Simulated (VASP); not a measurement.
Output of a VASP run:

File OSZICAR:
```
       N       E                     dE             d eps       ncg     rms          rms(c)
DAV:   1     0.316671608710E+02    0.31667E+02   -0.69051E+03   720   0.112E+03
DAV:   2    -0.442213182921E+02   -0.75888E+02   -0.71333E+02   892   0.209E+02
DAV:   3    -0.484787976034E+02   -0.42575E+01   -0.42225E+01  1064   0.449E+01
DAV:   4    -0.486918584877E+02   -0.21306E+00   -0.21269E+00  1088   0.930E+00
DAV:   5    -0.486959843090E+02   -0.41258E-02   -0.41253E-02   988   0.122E+00    0.137E+01
DAV:   6    -0.443708201151E+02    0.43252E+01   -0.18969E+00   988   0.869E+00    0.935E+00
DAV:   7    -0.454143415926E+02   -0.10435E+01   -0.88099E-01   980   0.931E+00    0.164E+00
DAV:   8    -0.452282591344E+02    0.18608E+00   -0.62462E-01   912   0.662E+00    0.249E+00
DAV:   9    -0.444877929394E+02    0.74047E+00   -0.20678E-01   748   0.467E+00    0.977E-01
DAV:  10    -0.445827428084E+02   -0.94950E-01   -0.44967E-02   916   0.219E+00    0.601E-01
DAV:  11    -0.445135624908E+02    0.69180E-01   -0.51446E-02   764   0.250E+00    0.773E-01
DAV:  12    -0.445434286642E+02   -0.29866E-01   -0.24046E-02   772   0.174E+00    0.352E-01
DAV:  13    -0.445791096332E+02   -0.35681E-01   -0.88391E-03   800   0.872E-01    0.223E-01
DAV:  14    -0.445836237200E+02   -0.45141E-02   -0.55835E-03   808   0.893E-01    0.221E-01
DAV:  15    -0.445846877433E+02   -0.10640E-02   -0.12316E-03   848   0.389E-01    0.825E-02
DAV:  16    -0.445847817665E+02   -0.94023E-04   -0.53940E-05   940   0.794E-02    0.831E-02
DAV:  17    -0.445848428779E+02   -0.61111E-04   -0.18130E-05   856   0.551E-02    0.542E-02
DAV:  18    -0.445848757627E+02   -0.32885E-04   -0.61077E-05   900   0.874E-02    0.736E-03
DAV:  19    -0.445848785975E+02   -0.28347E-05   -0.14083E-05  1092   0.387E-02    0.654E-03
DAV:  20    -0.445848591097E+02    0.19488E-04   -0.20812E-06   908   0.160E-02    0.835E-03
DAV:  21    -0.445849051749E+02   -0.46065E-04   -0.22789E-05   816   0.603E-02    0.573E-03
DAV:  22    -0.445849064203E+02   -0.12454E-05   -0.99223E-07  1112   0.103E-02    0.218E-03
DAV:  23    -0.445849063278E+02    0.92545E-07   -0.17772E-08   596   0.143E-03
   1 F= -.44584906E+02 E0= -.44584906E+02  d E =-.445849E+02
```

OUTCAR:
```
------------------------ aborting loop because EDIFF is reached ----------------------------------------
  FORCE on cell =-STRESS in cart. coord.  units (eV):
  Direction    XX          YY          ZZ          XY          YZ          ZX
  --------------------------------------------------------------------------------------
  Total        0.7166675      0.7166675      0.1612141      0.0000000     -0.0000000      0.0000000
  in kB       15.6654315     15.6654315      3.5239335      0.0000000     -0.0000000      0.0000000
  external PRESSURE =      11.6182655 kB  Pullay stress =       0.0000000 kB
  volume of cell :       73.30
      direct lattice vectors                 reciprocal lattice vectors
     0.000000000  3.304943585  3.355272675    -0.151288513  0.151288513  0.149019185
     3.304943585  0.000000000  3.355272675     0.151288513 -0.151288513  0.149019185
     3.304943585  3.304943585  0.000000000     0.151288513  0.151288513 -0.149019185
 POSITION                                       TOTAL-FORCE (eV/Angst)
 -----------------------------------------------------------------------------------
      0.00000      0.00000      0.00000        -0.000000     -0.000000     -0.000000
      3.30494      3.30494      3.35527         0.000000      0.000000      0.000000
 -----------------------------------------------------------------------------------
    total drift:                                0.000000      0.000000      0.000000
  FREE ENERGIE OF THE ION-ELECTRON SYSTEM (eV)
  ---------------------------------------------------
  free  energy   TOTEN  =       -44.5849063278 eV

  energy  without entropy=      -44.5849063278  energy(sigma->0) =      -44.58490633

 reached required accuracy - stopping structural energy minimisation
```
(Selected blocks of OUTCAR.)

**POSCAR**
```
SrTe
1
    0.0000000000     3.3049435849     3.3552726750
    3.3049435849     0.0000000000     3.3552726750
    3.3049435849     3.3049435849     0.0000000000
Sr Te
1 1
Direct
  0.0000000000   0.0000000000   0.0000000000
  0.5000000000   0.5000000000   0.5000000000
```

### Question
Reconstruct the remaining input files.

### Answer
One answer among several that fit: the input of the run itself, r2SCAN meta-GGA, plane waves, VASP's PBE PAW potentials (set 64).

### INCAR
```
SYSTEM = SrTe
PREC = Accurate
ENCUT = 480
EDIFF = 1E-7
NELM = 100
ALGO = Normal
LREAL = .FALSE.
LASPH = .TRUE.
ISMEAR = 0
SIGMA = 0.05
METAGGA = R2SCAN
LMIXTAU = .TRUE.
LMAXMIX = 4
LWAVE = .FALSE.
LCHARG = .FALSE.
ISIF = 2
IBRION = 2
NSW = 30
EDIFFG = -0.01
```

KPOINTS:
```
Automatic mesh
0
Gamma
6 6 6
0 0 0
```

POTCAR, in this order: Sr_sv Te (PBE.64 set). Program: vasp_std.

The compound is SrTe in the rock salt structure. This cell was strained or had an atom moved on purpose.
